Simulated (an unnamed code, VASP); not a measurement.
## One calculation of TePtCSeO, two programs

File INCAR:

```
ALGO = Fast ; DIPOL = 0.5 0.5 0.353
EDIFF = 1E-7 ; ENCUT = 520
GGA = PE ; IDIPOL = 3
ISIF = 2 ; ISMEAR = 0
IVDW = 12 ; LASPH = True
LCHARG = False ; LDIPOL = True
LREAL = False ; LWAVE = False
NBANDS = 24 ; NELM = 100
PREC = Accurate ; SIGMA = 0.05
```

File KPOINTS:

```
k-points
0
Gamma
  9 9 1
```

The input POSCAR:

```
TePtCSeO
1.0
    3.8468048612      0.0000000000      0.0000000000
   -1.9234024306      3.3314307332      0.0000000000
    0.0000000000      0.0000000000     21.2824599804
Pt Se Te O C
1 1 1 1 1
Direct
    0.0000000000      0.0000000000      0.2550918819
    0.3333333333      0.6666666667      0.3163384302
    0.6666666667      0.3333333333      0.1879481979
    0.8333333333      1.0000000000      0.4760943984
    0.8333333333      1.0000000000      0.5301295053
```

Input for the unnamed code:

```yaml
crystal:
  lattice:
    - [3.8468048612, 0.0, 0.0]
    - [-1.9234024306, 3.3314307332, 0.0]
    - [0.0, 0.0, 21.2824599804]
  atoms:
    - { symbol: Pt, position: [0.0, 0.0, 0.2550918819] }
    - { symbol: Se, position: [0.3333333333, 0.6666666667, 0.3163384302] }
    - { symbol: Te, position: [0.6666666667, 0.3333333333, 0.1879481979] }
    - { symbol: O, position: [0.8333333333, 1.0, 0.4760943984] }
    - { symbol: C, position: [0.8333333333, 1.0, 0.5301295053] }
basis:
  ecutwfc: 420
kpoints:
  mp_grid: { grid: [9, 9, 1] }
hamiltonian:
  xc: pbe
  dispersion: d3bj
scf:
  occupations: { method: gaussian, width: 0.05 }
output:
  forces: true
  eigenvalues: true
efield:
  axis: 3
  dipole_correction: true
  ramp_width: 0.04
```

Alike in both runs: task single point; functional PBE; dispersion D3(BJ); k mesh 9 × 9 × 1; occupations gaussian, width 0.05 eV; no spin polarisation.

|  | VASP | unnamed code |
| --- | --- | --- |
| version | VASP 6.6.1 | unnamed code |
| potentials or method | VASP PAW PBE potentials, release 64 (Pt, Se, Te, O, C) | scalar-relativistic, plane waves, PAW |
| plane-wave cutoff (eV) | 520 | 420 |
| valence electrons in the cell | 32 | 60 |

|  | VASP | unnamed code | unnamed code less VASP |
| --- | --- | --- | --- |
| gap on the k mesh at the Fermi level (eV) | 0.96 | 0.97 | +0.006 |
| least direct gap on the mesh (eV) | 1.28 | 1.30 | +0.012 |
| rms of the force components (eV/Å) | 0.260 | 0.567 | +0.3071 |

Atom by atom the forces differ by 0.307 eV/Å (rms over components). One of these differences is far larger than is usual between the two programs; its cause wasn't traced. The functional is the same, so the differences come from potentials, cutoffs and numerics. The two sets of potentials don't hold the same shells in valence.

Caveats: the standard files for N, O and F lose accuracy on very short bonds; spin-orbit coupling is left out, which moves the levels of the heavy elements.

Cost of the runs:

- unnamed code: 29 s of wall time on 1 thread of an Intel Xeon Platinum 8488C (Sapphire Rapids), started by `dft run input.yaml --threads 1 --pin off --max-ram 3072MiB --backend cpu --events-out ev --progress --plain --runs-dir out`.

Each time is that of a single run on a shared host, so it is rough. A time includes anything else that the run computed. The unnamed code was a development build.
